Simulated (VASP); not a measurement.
Computed with PBEsol GGA, VASP's PBE PAW potentials (set 64) (plane waves; VASP).

Input for VASP

INCAR:
```
SYSTEM = BaS2
PREC = Accurate; ENCUT = 400; LREAL = .False.
LASPH = .True.; ICHARG = 11
EDIFF = 1E-7; NELM = 100; ALGO = Normal
LMAXMIX = 4
ISMEAR = 0; SIGMA = 0.05
GGA = PS
LWAVE = .False.; LCHARG = .False.; LORBIT = 11
```

### POSCAR
```
BaS2
1
    4.5603807082    -2.3703291202    -0.0099846769
    4.5603807082     2.3703291202    -0.0099846769
   -4.1719549813     0.0000000000     7.9701831765
Ba S
2 4
Direct
  0.1414213976   0.8585786024   0.2500000000
  0.8585786024   0.1414213976   0.7500000000
  0.4840421973   0.1970732964   0.9786335548
  0.5159578027   0.8029267036   0.0213664452
  0.8029267036   0.5159578027   0.5213664452
  0.1970732964   0.4840421973   0.4786335548
```

**KPOINTS**
```
k-points along high-symmetry lines
10
Line-mode
Reciprocal
  0.000000   0.000000   0.000000 ! GAMMA
 -0.334332   0.334332   0.000000 ! C

 -0.665668  -0.334332   0.000000 ! C_2
 -0.500000  -0.500000   0.000000 ! Y_2

 -0.500000  -0.500000   0.000000 ! Y_2
  0.000000   0.000000   0.000000 ! GAMMA

  0.000000   0.000000   0.000000 ! GAMMA
 -0.500000  -0.500000   0.500000 ! M_2

 -0.500000  -0.500000   0.500000 ! M_2
 -0.706373  -0.293627   0.500000 ! D

 -0.293627   0.293627   0.500000 ! D_2
  0.000000   0.000000   0.500000 ! A

  0.000000   0.000000   0.500000 ! A
  0.000000   0.000000   0.000000 ! GAMMA

 -0.500000   0.000000   0.500000 ! L_2
  0.000000   0.000000   0.000000 ! GAMMA

  0.000000   0.000000   0.000000 ! GAMMA
 -0.500000   0.000000   0.000000 ! V_2
```

POTCAR, in this order: Ba_sv S (PBE.64 set). Program: vasp_std. Read from the step before: CHGCAR.

What VASP printed:

File OSZICAR:
```
       N       E                     dE             d eps       ncg     rms          rms(c)
DAV:   1     0.272636003288E+03    0.27264E+03   -0.17032E+04  4680   0.119E+03
DAV:   2    -0.882679821432E+01   -0.28146E+03   -0.27714E+03  6890   0.247E+02
DAV:   3    -0.301468413385E+02   -0.21320E+02   -0.21109E+02  5978   0.721E+01
DAV:   4    -0.307513844188E+02   -0.60454E+00   -0.60398E+00  7504   0.116E+01
DAV:   5    -0.307577881485E+02   -0.64037E-02   -0.64020E-02  6182   0.119E+00
DAV:   6    -0.307579931270E+02   -0.20498E-03   -0.20497E-03  7496   0.161E-01
DAV:   7    -0.307579946345E+02   -0.15075E-05   -0.15074E-05  6178   0.165E-02
DAV:   8    -0.307579946729E+02   -0.38417E-07   -0.38447E-07  6248   0.208E-03
   1 F= -.30757995E+02 E0= -.30757995E+02  d E =-.573191E-17
```

OUTCAR:
```
 val. band max:        2.4108651817   @ k =  -0.5000   0.0000   0.5000

 cond. band min:       3.8695942522   @ k =  -0.5000  -0.5000   0.0000



 k-point     1 :       0.0000    0.0000    0.0000
  band No.  band energies     occupation
      1     -24.1537      2.00000
      2     -24.1308      2.00000
      3     -12.0093      2.00000
      4     -11.5923      2.00000
      5      -9.4322      2.00000
      6      -9.3982      2.00000
      7      -9.3891      2.00000
      8      -9.3613      2.00000
      9      -9.3330      2.00000
     10      -8.7960      2.00000
     11      -7.2287      2.00000
     12      -7.1108      2.00000
     13      -2.5576      2.00000
     14      -2.5207      2.00000
     15      -1.4525      2.00000
     16      -0.5347      2.00000
     17      -0.1610      2.00000
     18       0.0067      2.00000
     19       1.3173      2.00000
     20       1.5536      2.00000
     21       2.0848      2.00000
     22       2.2148      2.00000
     23       5.0158      0.00000
     24       5.7143      0.00000
     25       5.9228      0.00000
     26       6.4971      0.00000

 k-point     2 :      -0.0371    0.0371    0.0000
  band No.  band energies     occupation
      1     -24.1530      2.00000
      2     -24.1304      2.00000
      3     -11.9945      2.00000
      4     -11.6054      2.00000
      5      -9.4347      2.00000
      6      -9.4036      2.00000
      7      -9.4001      2.00000
      8      -9.3457      2.00000
      9      -9.3359      2.00000
     10      -8.8207      2.00000
     11      -7.2321      2.00000
     12      -7.1181      2.00000
     13      -2.5403      2.00000
     14      -2.4950      2.00000
     15      -1.4075      2.00000
     16      -0.5195      2.00000
     17      -0.2289      2.00000
     18      -0.0290      2.00000
     19       1.3348      2.00000
     20       1.5594      2.00000
     21       2.1037      2.00000
     22       2.1923      2.00000
     23       5.0792      0.00000
...
```

The density is held fixed in this step, so its total energy and stress have no physical meaning. Unless said otherwise, spin-orbit coupling is left out, though it shifts the bands of the heavy elements here.

The structure comes from a computed database's BaS2 entry (C2/c); how it stands against other phases isn't given here. It was relaxed first.
